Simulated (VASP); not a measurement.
Input:

```
CELL_PARAMETERS angstrom
      5.44395     0.00000     0.00000
     -2.72198     4.71460     0.00000
      0.00000     0.00000     4.40197
ATOMIC_POSITIONS crystal
  Pt 0.50000 0.00000 0.50000
  Pt 0.50000 0.50000 0.50000
  Pt 0.00000 0.50000 0.50000
  Pt 0.33333 0.66667 0.00000
  Pt 0.66667 0.33333 0.00000
  Sr 0.00000 0.00000 0.00000
```

Method: LDA (Ceperley-Alder, Perdew-Zunger), VASP's LDA PAW potentials (set 64) (plane waves; VASP). Numerical set-up: 300 eV cut-off, 5×5×5 Γ-centred mesh, Gaussian smearing of 0.10 eV, potentials Pt Sr_sv.

At this cut-off the stress carries a Pulay error, which pulls relaxed volumes low. Energy and stress use the plane-wave basis of the starting cell.

The ions, cell shape and volume are relaxed. Give the cell that the relaxation ends in.

```
CELL_PARAMETERS angstrom
      5.38678     0.00000     0.00000
     -2.69339     4.66509     0.00000
      0.00000     0.00000     4.28490
ATOMIC_POSITIONS crystal
  Pt 0.50000 0.00000 0.50000
  Pt 0.50000 0.50000 0.50000
  Pt 0.00000 0.50000 0.50000
  Pt 0.33333 0.66667 0.00000
  Pt 0.66667 0.33333 0.00000
  Sr 0.00000 0.00000 0.00000
```
Space group P6/mmm (191), at a tolerance of 0.03 Å.

How do energy and volume change from the first to the last step?

The energy (σ→0) changes by -29.9 meV/atom and the volume by -4.7 %, in 9 ionic steps.

| step | E(σ→0) (eV) | max force (eV/Å) | pressure (GPa) | volume (Å³) |
|---|---|---|---|---|
| 1 | -42.3687 | 0.000 | -8.90 | 112.98 |
| 2 | -41.6213 | 0.000 | 29.48 | 96.71 |
| 3 | -42.5442 | 0.000 | -0.24 | 107.68 |
| 4 | -42.5446 | 0.000 | 0.10 | 107.50 |
| 5 | -42.5446 | 0.000 | 0.32 | 107.39 |
| 6 | -42.5480 | 0.000 | 0.17 | 107.58 |
| 7 | -42.5480 | 0.000 | 0.18 | 107.59 |
| 8 | -42.5478 | 0.000 | -0.34 | 107.85 |
| 9 | -42.5480 | 0.000 | -0.01 | 107.68 |

The structure comes from a measured SrPt5 entry (P6/mmm) of the Crystallography Open Database, whose conditions weren't checked. The starting cell was scaled from that entry, so the change in volume isn't LDA's deviation from the measured cell. Symmetry was kept, so distortions that lower it aren't found. The run is one of a series of settings (EDIFFG = -0.01, IBRION = 2, ISIF = 3, NSW = 50 against the base run), some of them coarse on purpose.
